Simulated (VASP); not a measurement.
TaSn, 4 atoms in the cell. Symmetry: Fd-3m, No. 227, cubic system. Conventional cell: a = 7.564 Å, b = 7.564 Å, c = 7.564 Å, α = 90.00°, β = 90.00°, γ = 90.00°. Ta (site symmetry -43m) has 4 Ta at 3.28 Å and 4 Sn at 3.28 Å as nearest neighbours. Sn (site symmetry -43m) has 4 Ta at 3.28 Å and 4 Sn at 3.28 Å as nearest neighbours. The cell was built by a generator and needn't be a form met in nature.

| Property | Result |
| --- | --- |
| Program | VASP 6.6.1 |
| Task | relaxation of cell and atoms |
| Functional | PBE |
| Potentials or basis | VASP PAW PBE potentials, release 64 (Ta_pv, Sn_d) |
| Cutoff | 520 eV |
| k mesh | 5 × 5 × 5 |
| Occupations | gaussian, width 0.15 eV |
| Spin | no spin polarisation |
| Further INCAR settings | PREC = Normal; ALGO = Fast; EDIFF = 0.0001; IBRION = 2; EDIFFG = -0.08; NSW = 24; ISIF = 3 |

Potentials or basis: VASP PAW PBE potentials, release 64 (Ta_pv, Sn_d).

Launch:

```console
$ cat potpaw_PBE.64/Ta_pv/POTCAR potpaw_PBE.64/Sn_d/POTCAR > POTCAR
$ mpirun -np 2 vasp_std > vasp.out
```

Hardware: 2 MPI ranks on Intel(R) Xeon(R) 6975P-C (Granite Rapids) (shared host).

How long does it take, and how much memory?

Run time: 16 s on 2 MPI ranks on Intel(R) Xeon(R) 6975P-C (Granite Rapids) (shared host), peak memory 0.18 GiB a rank. Counts: scf iterations 35, k points 10, ion steps 3.
